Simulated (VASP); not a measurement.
Computed with PBE GGA, VASP's PBE PAW potentials (set 64) (plane waves; VASP).

Input for VASP

KPOINTS:
```
Automatic mesh
0
G
7 7 7
0 0 0
```

INCAR:
```
SYSTEM = TlBr
PREC = Accurate
ENCUT = 400
EDIFF = 1E-6
NELM = 100
ALGO = Normal
LREAL = .FALSE.
LASPH = .TRUE.
ISMEAR = 0
SIGMA = 0.05
GGA = PE
LMAXMIX = 4
LWAVE = .FALSE.
LCHARG = .FALSE.
ISIF = 2
```

### POSCAR
```
TlBr
1
    4.0698000000     0.0000000000     0.0000000000
    0.0000000000     4.0698000000     0.0000000000
    0.0000000000     0.0000000000     4.0698000000
Tl Br
1 1
Direct
  0.0000000000   0.0000000000   0.0000000000
  0.5000000000   0.5000000000   0.5000000000
```

POTCAR, in this order: Tl_d Br (PBE.64 set). Program: vasp_std.

The run wrote:

### OSZICAR
```
       N       E                     dE             d eps       ncg     rms          rms(c)
DAV:   1     0.832626226130E+02    0.83263E+02   -0.85443E+03   592   0.993E+02
DAV:   2    -0.248713884858E+01   -0.85750E+02   -0.82959E+02   692   0.218E+02
DAV:   3    -0.584043957346E+01   -0.33533E+01   -0.33472E+01   614   0.388E+01
DAV:   4    -0.585831353826E+01   -0.17874E-01   -0.17873E-01   662   0.359E+00
DAV:   5    -0.585846651156E+01   -0.15297E-03   -0.15297E-03   638   0.326E-01    0.251E+00
DAV:   6    -0.557477798600E+01    0.28369E+00   -0.49475E-01   632   0.377E+00    0.146E+00
DAV:   7    -0.554415802585E+01    0.30620E-01   -0.16941E-01   578   0.193E+00    0.825E-01
DAV:   8    -0.554505223909E+01   -0.89421E-03   -0.21373E-02   608   0.104E+00    0.143E-01
DAV:   9    -0.554474233265E+01    0.30991E-03   -0.22393E-03   644   0.262E-01    0.855E-02
DAV:  10    -0.554491958295E+01   -0.17725E-03   -0.45937E-04   596   0.117E-01    0.272E-02
DAV:  11    -0.554491162446E+01    0.79585E-05   -0.57638E-05   620   0.526E-02    0.607E-03
DAV:  12    -0.554491278039E+01   -0.11559E-05   -0.43326E-06   588   0.141E-02    0.257E-03
DAV:  13    -0.554491288878E+01   -0.10839E-06   -0.23664E-07   370   0.316E-03
   1 F= -.55449129E+01 E0= -.55449129E+01  d E =-.592503E-13
```

File OUTCAR:
```
------------------------ aborting loop because EDIFF is reached ----------------------------------------
  FORCE on cell =-STRESS in cart. coord.  units (eV):
  Direction    XX          YY          ZZ          XY          YZ          ZX
  --------------------------------------------------------------------------------------
  Total       -0.1318196     -0.1318196     -0.1318196     -0.0000000      0.0000000     -0.0000000
  in kB       -3.1330799     -3.1330799     -3.1330799     -0.0000000      0.0000000     -0.0000000
  external PRESSURE =      -3.1330799 kB  Pullay stress =       0.0000000 kB
  volume of cell :       67.41
      direct lattice vectors                 reciprocal lattice vectors
     4.069800000  0.000000000  0.000000000     0.245712320  0.000000000  0.000000000
     0.000000000  4.069800000  0.000000000     0.000000000  0.245712320  0.000000000
     0.000000000  0.000000000  4.069800000     0.000000000  0.000000000  0.245712320
  FREE ENERGIE OF THE ION-ELECTRON SYSTEM (eV)
  ---------------------------------------------------
  free  energy   TOTEN  =        -5.5449128888 eV

  energy  without entropy=       -5.5449128888  energy(sigma->0) =       -5.54491289
```
(Selected blocks of OUTCAR.)

The compound is TlBr in the CsCl type structure. The cell was not relaxed at this level. The run is one of a series of settings (KPOINTS 7×7×7 Γ-centred mesh against the base run), some of them coarse on purpose.
